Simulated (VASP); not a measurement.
# B2Ru in VASP: a series of runs, part 2 of 2

VASP 6.6.1.

## Step 4: Relaxation of shape and atoms at fixed volume, PBEsol (8.26 Å³/atom)

This run uses another cell than the first one, of 8.26 Å³/atom.

Input file INCAR:

```
SYSTEM = B2Ru
PREC = Accurate
ENCUT = 600
EDIFF = 1E-6
ISMEAR = 0
SIGMA = 0.05
LREAL = .FALSE.
LASPH = .TRUE.
NELM = 100
ALGO = Normal
ISIF = 4
LWAVE = .FALSE.
LCHARG = .FALSE.
GGA = PS
IBRION = 2
NSW = 60
EDIFFG = -0.01
```

Input file KPOINTS:

```
Automatic mesh
0
G
  16 16 16
  0 0 0
```

Input file POSCAR:

```
B2Ru
1.0
   -1.3530033264      1.3530033264      3.3829323629
    1.3530033264     -1.3530033264      3.3829323629
    1.3530033264      1.3530033264     -3.3829323629
Ru B
1 2
Direct
    0.0000000000      0.0000000000      0.0000000000
    0.3236448641      0.3236448641      0.0000000000
    0.6763551359      0.6763551359      0.0000000000
```

Potentials or basis: VASP PAW PBE potentials, release 64 (Ru_pv, B).

The run is started by

```bash
$ cat potpaw_PBE.64/Ru_pv/POTCAR potpaw_PBE.64/B/POTCAR > POTCAR
$ mpirun -np 1 vasp_std > vasp.out
```

OUTCAR:

```text
SYSTEM = B2Ru
   PREC = Accurate
   ENCUT = 600
   EDIFF = 1E-6
   ISMEAR = 0
   LREAL = .FALSE.
   LASPH = .TRUE.
   NELM = 100
   ISIF = 4
   GGA = PS
   IBRION = 2
   NSW = 60
   EDIFFG = -0.01

 ion  position               nearest neighbor table
   1  0.000  0.000  0.000-   2 2.19   3 2.19   2 2.25   3 2.25   3 2.25   3 2.25   2 2.25   2 2.25
                             3 2.25   2 2.25
   2  0.324  0.324  0.000-   3 2.16   3 2.16   3 2.16   3 2.16   1 2.19   1 2.25   1 2.25   1 2.25
                             1 2.25
   3  0.676  0.676  0.000-   2 2.16   2 2.16   2 2.16   2 2.16   1 2.19   1 2.25   1 2.25   1 2.25
                             1 2.25

  LATTYP: Found a body centered tetragonal cell.
 ALAT       =     2.7060066528
 C/A-ratio  =     2.5003134116

  Lattice vectors:

[... 306 lines left out ...]
 fundamental gap:      0.0215151538
 Fermi energy:        11.5412164172

 k-point     1 :       0.0000    0.0000    0.0000
  band No.  band energies     occupation
      1     -31.6382      2.00000
      2     -31.3867      2.00000
      3     -31.3867      2.00000
      4      -2.4193      2.00000
      5       3.9041      2.00000
      6       6.4205      2.00000
      7       7.9916      2.00000
      8       7.9916      2.00000
      9       9.7455      2.00000
     10      11.4120      1.99974
     11      16.9378      0.00000
     12      17.4426      0.00000
     13      17.4426      0.00000
     14      18.0766      0.00000
[... 377 lines left out ...]
      1     -31.6338      2.00000
      2     -31.4086      2.00000
      3     -31.4058      2.00000
      4      -2.2646      2.00000
      5       4.0582      2.00000
      6       6.5383      2.00000
      7       7.6676      2.00000
      8       7.7216      2.00000
      9      10.1542      2.00000
     10      11.0416      2.00000
     11      16.5322      0.00000
     12      16.7696      0.00000
     13      17.1532      0.00000
     14      18.0840      0.00000

 [... further k-points ...]
[... 5 lines left out ...]
  --------------------------------------------------------------------------------------
  -------------------------------------------------------------------------------------
  Total        1.1470436      1.1470436      1.1329112      0.0000000      0.0000000      0.0000000
  in kB       74.1889902     74.1889902     73.2749288      0.0000000      0.0000000      0.0000000
  external PRESSURE =      73.8843031 kB  Pullay stress =       0.0000000 kB
[... 18 lines left out ...]
  FREE ENERGIE OF THE ION-ELECTRON SYSTEM (eV)
  ---------------------------------------------------
  free  energy   TOTEN  =       -24.1477304790 eV

  energy  without entropy=      -24.1473605463  energy(sigma->0) =      -24.14754551

 reached required accuracy - stopping structural energy minimisation
```

CONTCAR:

```text
B2Ru
   1.00000000000000
    -1.3519774854884816    1.3519774854884816    3.3880680505222340
     1.3519774854884816   -1.3519774854884816    3.3880680505222340
     1.3519774854884816    1.3519774854884816   -3.3880680505222340
  Ru              B
     1     2
Direct
     0.0000000000000000    0.0000000000000000    1.0000000000000000
     0.3231951068740375    0.3231951068740375    0.0000000000000000
     0.6768048931259624    0.6768048931259624    0.0000000000000000

  0.00000000E+00  0.00000000E+00  0.00000000E+00
  0.00000000E+00  0.00000000E+00  0.00000000E+00
  0.00000000E+00  0.00000000E+00  0.00000000E+00
```

It took 2.2 min on 1 thread of Intel Xeon 6975P-C (Granite Rapids), shared host; peak memory 0.31 GiB.

What came out:

| Quantity | Value |
| --- | --- |
| Free energy | -24.1477 eV |
| Energy gained by relaxing | 0.1 meV/atom |
| Ionic steps | 4 |
| Pressure after relaxing | 7.4 GPa |
| Band gap on the k mesh | zero (bands 10 and 11 overlap by 1.52 eV) |

The path:
| step | energy change (eV) | largest force (eV/Å) | pressure (GPa) | volume (Å³) |
| --- | --- | --- | --- | --- |
| 1 | 0.0000 | 0.0296 | 7.58 | 24.77 |
| 2 | -0.0002 | 0.0277 | 7.49 | 24.77 |
| 3 | -0.0002 | 0.0277 | 7.47 | 24.77 |
| 4 | -0.0002 | 0.0006 | 7.39 | 24.77 |

Final structure:
```
CELL_PARAMETERS angstrom
-1.35198 1.35198 3.38807
1.35198 -1.35198 3.38807
1.35198 1.35198 -3.38807
ATOMIC_POSITIONS crystal
Ru 0.00000 0.00000 0.00000
B 0.32320 0.32320 0.00000
B 0.67680 0.67680 0.00000
```

Levels at points of the mesh, in eV from the Fermi level:
```tsv
k point	band 8	band 9	band 10	band 11	band 12	band 13
(0.00, 0.00, 0.00)	-3.55	-1.80	-0.13	5.40	5.90	5.90
(0.50, 0.00, 0.00)	-3.82	-3.36	-1.09	1.98	4.61	6.39
(0.50, 0.50, 0.00)	-4.34	-2.57	1.30	1.65	3.98	4.00
(0.50, 0.50, 0.50)	-1.48	-1.48	-0.07	0.48	0.48	4.93
```

Caveat: the PAW data sets were made with another functional, which shifts forces and pressure a little.

## Step 5: Relaxation of shape and atoms at fixed volume, PBEsol (8.59 Å³/atom)

Input file INCAR:

```
  PREC = Accurate
  ENCUT = 600
  EDIFF = 1E-7
  ISMEAR = 0
  SIGMA = 0.05
  LREAL = F
  LASPH = T
  NELM = 80
  ALGO = Normal
  ISIF = 4
  LWAVE = F
  LCHARG = F
  GGA = PS
  IBRION = 2
  NSW = 60
  EDIFFG = -0.01
```

Input file KPOINTS:

```
Automatic mesh
0
Gamma
  16 16 16
```

Input file POSCAR:

```
B2Ru
1.0
   -1.3711666122      1.3711666122      3.4283462701
    1.3711666122     -1.3711666122      3.4283462701
    1.3711666122      1.3711666122     -3.4283462701
Ru B
1 2
Direct
    0.0000000000      0.0000000000      0.0000000000
    0.3236448641      0.3236448641      0.0000000000
    0.6763551359      0.6763551359      0.0000000000
```

The run is started by

```bash
$ cat potpaw_PBE.64/Ru_pv/POTCAR potpaw_PBE.64/B/POTCAR > POTCAR
$ mpirun -np 1 vasp_std > vasp.out
```

Wall time 2.7 min (1 thread of Intel Xeon 6975P-C (Granite Rapids), shared host); peak memory 0.32 GiB.

It converged, with:

* Free energy: -24.1503 eV
* Energy gained by relaxing: 0.0 meV/atom
* Ionic steps: 4
* Pressure after relaxing: -6.5 GPa
* Largest force after relaxing: 0.004 eV/Å
* Band gap on the k mesh: zero (bands 10 and 11 overlap by 1.34 eV)

Forces in eV/Å, atoms in the order of the input:
```
Ru   0.000  0.000  0.000
B    0.000  0.000  0.004
B    0.000  0.000 -0.004
```

Step by step:
| step | energy change (eV) | largest force (eV/Å) | pressure (GPa) | volume (Å³) |
| --- | --- | --- | --- | --- |
| 1 | 0.0000 | 0.0175 | -6.56 | 25.78 |
| 2 | -0.0001 | 0.0197 | -6.48 | 25.78 |
| 3 | -0.0001 | 0.0193 | -6.49 | 25.78 |
| 4 | -0.0001 | 0.0037 | -6.48 | 25.78 |

Final structure:
```
CELL_PARAMETERS angstrom
-1.37199 1.37199 3.42423
1.37199 -1.37199 3.42423
1.37199 1.37199 -3.42423
ATOMIC_POSITIONS crystal
Ru 0.00000 0.00000 0.00000
B 0.32390 0.32390 0.00000
B 0.67610 0.67610 0.00000
```

Levels at points of the mesh, in eV from the Fermi level:
| k point | band 7 | band 8 | band 9 | band 10 | band 11 | band 12 | band 13 | band 14 |
| --- | --- | --- | --- | --- | --- | --- | --- | --- |
| (0.00, 0.00, 0.00) | -3.42 | -3.42 | -1.77 | -0.22 | 5.15 | 5.67 | 5.67 | 6.27 |
| (0.50, 0.00, 0.00) | -3.99 | -3.73 | -3.27 | -1.09 | 1.80 | 4.51 | 5.97 | 6.94 |
| (0.50, 0.50, 0.00) | -4.57 | -4.14 | -2.65 | 1.16 | 1.45 | 3.68 | 3.86 | 4.17 |
| (0.50, 0.50, 0.50) | -2.92 | -1.46 | -1.46 | -0.16 | 0.48 | 0.48 | 4.89 | 8.86 |

Caveat: the PAW data sets were made with another functional, which shifts forces and pressure a little.

## Step 6: Single point, PBEsol+U

This run uses another cell than the first one, of 8.43 Å³/atom.

Input file INCAR:

```
SYSTEM = B2Ru
PREC     = Accurate       ! precision mode
ENCUT    = 520            ! plane-wave cutoff, eV
EDIFF    = 1E-7           ! SCF threshold, eV
ISMEAR   = 0              ! smearing method
SIGMA    = 0.05           ! smearing width, eV
LREAL    = .FALSE.        ! projectors in reciprocal space
LASPH    = .TRUE.         ! aspherical terms in the spheres
NELM     = 150            ! most SCF steps
ALGO     = Normal         ! electronic algorithm
ISIF     = 2              ! what is computed and relaxed
LWAVE    = .FALSE.        ! write WAVECAR
LCHARG   = .TRUE.         ! write CHGCAR
LMAXMIX  = 4              ! l up to which the mixer works
LDAU     = .TRUE.         ! DFT+U
LDAUTYPE = 2            
LDAUL    = 2 -1           ! shell
LDAUU    = 1 0            ! U, eV
LDAUJ    = 0 0          
LDAUPRINT= 1            
GGA      = PS             ! functional
LELF     = .TRUE.         ! ELF
LVHAR    = .TRUE.       
NBANDS   = 17             ! bands
```

Input file KPOINTS:

```
Automatic mesh
0
G
  16 16 16
  0 0 0
```

Input file POSCAR:

```
B2Ru
1.0
   -1.3621455181      1.3621455181      3.4057907074
    1.3621455181     -1.3621455181      3.4057907074
    1.3621455181      1.3621455181     -3.4057907074
Ru B
1 2
Direct
    0.0000000000      0.0000000000      0.0000000000
    0.3236448641      0.3236448641      0.0000000000
    0.6763551359      0.6763551359      0.0000000000
```

Potentials or basis: VASP PAW PBE potentials, release 64 (Ru_pv, B).

The run is started by

```bash
$ cat potpaw_PBE.64/Ru_pv/POTCAR potpaw_PBE.64/B/POTCAR > POTCAR
$ mpirun -np 1 vasp_std > vasp.out
```

Wall time 2.6 min (1 thread of Intel Xeon 6975P-C, shared host); peak memory 0.29 GiB.

It converged, with:

```
Free energy            : -23.0025 eV
Pressure               : -0.9 GPa
Largest force          : 0.035 eV/Å
Band gap on the k mesh : zero (bands 10 and 11 overlap by 1.43 eV)
```

Forces in eV/Å, atoms in the order of the input:
```
Ru   0.000  0.000  0.000
B    0.000  0.000  0.035
B    0.000  0.000 -0.035
```

Stress tensor (GPa, compression positive):
```
-0.96  0.00  0.00
 0.00 -0.96  0.00
 0.00  0.00 -0.81
```

Levels at points of the mesh, in eV from the Fermi level:
| k point | band 8 | band 9 | band 10 | band 11 | band 12 | band 13 |
| --- | --- | --- | --- | --- | --- | --- |
| (0.00, 0.00, 0.00) | -3.56 | -1.78 | -0.28 | 5.26 | 5.74 | 5.74 |
| (0.50, 0.00, 0.00) | -3.78 | -3.41 | -1.19 | 1.89 | 4.55 | 6.14 |
| (0.50, 0.50, 0.00) | -4.32 | -2.62 | 1.23 | 1.58 | 3.81 | 3.87 |
| (0.50, 0.50, 0.50) | -1.56 | -1.56 | -0.23 | 0.47 | 0.47 | 4.91 |

Eigenvalues of the final occupation matrices:
```tsv
site	spin	trace	eigenvalues
site 1 d	1	3.13	0.54 0.58 0.67 0.67 0.68
site 1 d	2	3.13	0.54 0.58 0.67 0.67 0.68
```

Caveat: the PAW data sets were made with another functional, which shifts forces and pressure a little; U without spin polarisation on a metal has little footing; the U is typed as a test and isn't derived for this compound.

## Step 7: Overview

```tsv
task	level	U	cell	cutoff (eV)	gap on the mesh (eV)	pressure (GPa)	largest force (eV/Å)
single point	PBEsol	-	a = 3.922 Å, angles 139.4, 138.5, 59.5°, 3 atoms	520	none	-6.1	0.09
relaxation of shape and atoms at fixed volume	PBEsol	-	relaxed from a = 3.863 Å, angles 139.3, 139.3, 58.9°, 3 atoms	600	none	15.6	-
relaxation of shape and atoms at fixed volume	PBEsol	-	relaxed from a = 3.887 Å, angles 139.3, 139.3, 59.0°, 3 atoms	600	none	7.4	-
relaxation of shape and atoms at fixed volume	PBEsol	-	relaxed from a = 3.939 Å, angles 139.3, 139.3, 59.0°, 3 atoms	600	none	-6.5	-
single point	PBEsol+U	Ru d U = 1.0 eV	a = 3.913 Å, angles 139.3, 139.3, 59.0°, 3 atoms	520	none	-0.9	0.04
```

Alike in all rows: potentials or basis VASP PAW PBE potentials, release 64 (Ru_pv, B); no spin polarisation; k mesh 16 × 16 × 16; smearing gaussian 0.05 eV.

Caveats: the PAW data sets were made with another functional, which shifts forces and pressure a little; U without spin polarisation on a metal has little footing (at least some runs); the U is typed as a test and isn't derived for this compound (at least some runs).

Absolute energies hang on the potentials; compare differences alone.
